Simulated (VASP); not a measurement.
Output of a VASP run:

### OUTCAR
```
 ion  position               nearest neighbor table
   1  0.000  0.000  0.000-   2 2.36   3 2.36   3 2.36   2 2.36   2 2.36   3 2.36
   2  0.667  0.333  0.780-   1 2.36   1 2.36   1 2.36
   3  0.333  0.667  0.220-   1 2.36   1 2.36   1 2.36
  LATTYP: Found a hexagonal cell.
 ALAT       =     3.5047360000
 C/A-ratio  =     1.5771989673
 Subroutine PRICEL returns:
 Original cell was already a primitive cell.
 Subroutine GETGRP returns: Found 12 space group operations
The static configuration has the point symmetry D_3d.
The dynamic configuration has the point symmetry D_3d.
 Subroutine INISYM returns: Found 12 space group operations
 Subroutine IBZKPT returns following result:
 Found     17 irreducible k-points:

 Following reciprocal coordinates:
            Coordinates               Weight
  0.000000  0.000000  0.000000      1.000000
  0.166667  0.000000  0.000000      6.000000
  0.333333  0.000000  0.000000      6.000000
  0.500000  0.000000  0.000000      3.000000
  0.166667  0.166667  0.000000      6.000000
  0.333333  0.166667  0.000000     12.000000
  0.333333  0.333333  0.000000      2.000000
  0.000000  0.000000  0.333333      2.000000
  0.166667  0.000000  0.333333      6.000000
  0.000000  0.166667  0.333333      6.000000
  0.333333  0.000000  0.333333      6.000000
  0.000000  0.333333  0.333333      6.000000
  0.500000  0.000000  0.333333      6.000000
  0.166667  0.166667  0.333333     12.000000
  0.333333  0.166667  0.333333     12.000000
 -0.166667  0.500000  0.333333     12.000000
  0.333333  0.333333  0.333333      4.000000
   k-points           NKPTS =     17   k-points in BZ     NKDIM =     17   number of bands    NBANDS=     15
   number of dos      NEDOS =    301   number of ions     NIONS =      3
   total plane-waves  NPLWV =  12800
   dimension x,y,z NGX =    20 NGY =   20 NGZ =   32
   dimension x,y,z NGXF=    40 NGYF=   40 NGZF=   64
   ions per type =               1   2
   PREC   = accura    normal or accurate (medium, high low for compatibility)
   ISTART =      0    job   : 0-new  1-cont  2-samecut
   ICHARG =      2    charge: 1-file 2-atom 10-const
   ISPIN  =      1    spin polarized calculation?
   LNONCOLLINEAR =      F non collinear calculations
   LSORBIT =      F    spin-orbit coupling
   INIWAV =      1    electr: 0-lowe 1-rand  2-diag
   ENCUT  =  300.0 eV  22.05 Ry    4.70 a.u.   4.95  4.95  7.81*2*pi/ulx,y,z
   NELM   =    100;   NELMIN=  2; NELMDL= -5     # of ELM steps
   EDIFF  = 0.1E-05   stopping-criterion for ELM
   LREAL  =      F    real-space projection
   NLSPLINE    = F    spline interpolate recip. space projectors
   LMAXMIX     =    6 max onsite mixed and CHGCAR
   VOSKOWN=      0    Vosko Wilk Nusair interpolation
   EDIFFG = 0.1E-04   stopping-criterion for IOM
   NSW    =      0    number of steps for IOM
   NBLOCK =      1;   KBLOCK =      1    inner block; outer block
   IBRION =     -1    ionic relax: 0-MD 1-quasi-New 2-CG
   NFREE  =      0    steps in history (QN), initial steepest desc. (CG)
   ISIF   =      2    stress and relaxation
   ISYM   =      2    0-nonsym 1-usesym 2-fastsym
   TEIN   =    0.0    initial temperature
   TEBEG  =    0.0;   TEEND  =   0.0 temperature during run
   SMASS  =  -3.00    Nose mass-parameter (am)
   PSTRESS=    0.0 pullay stress
   NELECT =      22.0000    total number of electrons
   EFERMI =   0.00;   METHOD = LEGACY
   ISMEAR =    -1;   SIGMA  =   0.05  broadening in eV -4-tet -1-fermi 0-gaus
   IALGO  =     38    algorithm
   LDIAG  =      T    sub-space diagonalisation (order eigenvalues)
   IMIX   =      4    mixing-type and parameters
     AMIX     =   0.40;   BMIX     =  1.00
     AMIX_MAG =   1.60;   BMIX_MAG =  1.00
     AMIN     =   0.10
   GGA     = PE    functional components
   VOSKOWN =     0    Vosko Wilk Nusair interpolation
   LHFCALC =     F    Hartree Fock is set to
   LHFONE  =     F    Hartree Fock one center treatment
   AEXX    =    0.0000 exact exchange contribution
...
```

### OSZICAR
```
       N       E                     dE             d eps       ncg     rms          rms(c)
DAV:   1     0.826334223306E+02    0.82633E+02   -0.76655E+03   541   0.816E+02
DAV:   2    -0.131853596121E+02   -0.95819E+02   -0.93439E+02   650   0.199E+02
DAV:   3    -0.167072659941E+02   -0.35219E+01   -0.35068E+01   643   0.429E+01
DAV:   4    -0.167453352873E+02   -0.38069E-01   -0.38061E-01   700   0.478E+00
DAV:   5    -0.167461482057E+02   -0.81292E-03   -0.81282E-03   664   0.645E-01    0.196E+01
DAV:   6    -0.155860941691E+02    0.11601E+01   -0.76347E+00   538   0.285E+01    0.125E+01
DAV:   7    -0.153998937227E+02    0.18620E+00   -0.13172E+00   524   0.124E+01    0.607E+00
DAV:   8    -0.153814291989E+02    0.18465E-01   -0.73596E-02   643   0.206E+00    0.123E+00
DAV:   9    -0.153768836539E+02    0.45455E-02   -0.15276E-02   643   0.140E+00    0.213E-01
DAV:  10    -0.153771958568E+02   -0.31220E-03   -0.17658E-03   643   0.314E-01    0.985E-02
DAV:  11    -0.153772471333E+02   -0.51277E-04   -0.68414E-05   658   0.666E-02    0.410E-02
DAV:  12    -0.153772505995E+02   -0.34662E-05   -0.14870E-05   636   0.372E-02    0.112E-02
DAV:  13    -0.153772522001E+02   -0.16006E-05   -0.15432E-06   479   0.995E-03    0.446E-03
DAV:  14    -0.153772524879E+02   -0.28782E-06   -0.32717E-07   451   0.447E-03
   1 F= -.15377252E+02 E0= -.15377252E+02  d E =-.184423E-06
```

### OUTCAR
```
------------------------ aborting loop because EDIFF is reached ----------------------------------------
  FORCE on cell =-STRESS in cart. coord.  units (eV):
  Direction    XX          YY          ZZ          XY          YZ          ZX
  --------------------------------------------------------------------------------------
  Total        2.8640492      2.8640485      1.6434758      0.0000000     -0.0000000      0.0000000
  in kB       78.0383497     78.0383286     44.7807037      0.0000000     -0.0000000      0.0000000
  external PRESSURE =      66.9524607 kB  Pullay stress =       0.0000000 kB
  volume of cell :       58.80
      direct lattice vectors                 reciprocal lattice vectors
     3.504736000  0.000000000  0.000000000     0.285328196  0.164734333  0.000000000
    -1.752368000  3.035190000  0.000000000     0.000000000  0.329468666  0.000000000
     0.000000000  0.000000000  5.527666000     0.000000000  0.000000000  0.180908181
 POSITION                                       TOTAL-FORCE (eV/Angst)
 -----------------------------------------------------------------------------------
      0.00000      0.00000      0.00000         0.000000      0.000000      0.000000
      1.75237      1.01173      4.30970        -0.000000      0.000000     -0.559980
     -0.00000      2.02346      1.21797         0.000000     -0.000000      0.559980
 -----------------------------------------------------------------------------------
    total drift:                               -0.000000     -0.000000      0.000000
  FREE ENERGIE OF THE ION-ELECTRON SYSTEM (eV)
  ---------------------------------------------------
  free  energy   TOTEN  =       -15.3772524879 eV

  energy  without entropy=      -15.3772523035  energy(sigma->0) =      -15.37725240
```
(Selected blocks of OUTCAR.)

### POSCAR
```
PtS2
1
    3.5047360000     0.0000000000     0.0000000000
   -1.7523680000     3.0351900000     0.0000000000
    0.0000000000     0.0000000000     5.5276660000
Pt S
1 2
Direct
  0.0000000000   0.0000000000   0.0000000000
  0.6666670000   0.3333330000   0.7796600000
  0.3333330000   0.6666670000   0.2203400000
```

Reconstruct the remaining input files.

This is not unique; one that fits is the input of the run itself, PBE GGA, plane waves, VASP's PBE PAW potentials (set 64).

INCAR:
```
SIGMA = 0.05   ! width (eV)
SYSTEM = PtS2
ISMEAR = -1   ! Fermi-Dirac
PREC = Accurate
GGA = PE
NELM = 100   ! most electronic steps
ENCUT = 300   ! plane-wave cut-off (eV)
LMAXMIX = 6
LASPH = T   ! aspherical one-centre terms
LWAVE = F
LREAL = F   ! projection in real space or not
EDIFF = 1E-6   ! SCF stop (eV)
ISIF = 2
ALGO = Normal   ! blocked Davidson
LCHARG = F
```

**KPOINTS**
```
K-points
0
gamma
  6 6 3
```

POTCAR, in this order: Pt S (PBE.64 set). Program: vasp_std.

At this cut-off the stress carries a Pulay error, which pulls relaxed volumes low.

The structure comes from a computed database's PtS2 entry; how it stands against other phases isn't given here. The cell was not relaxed at this level.
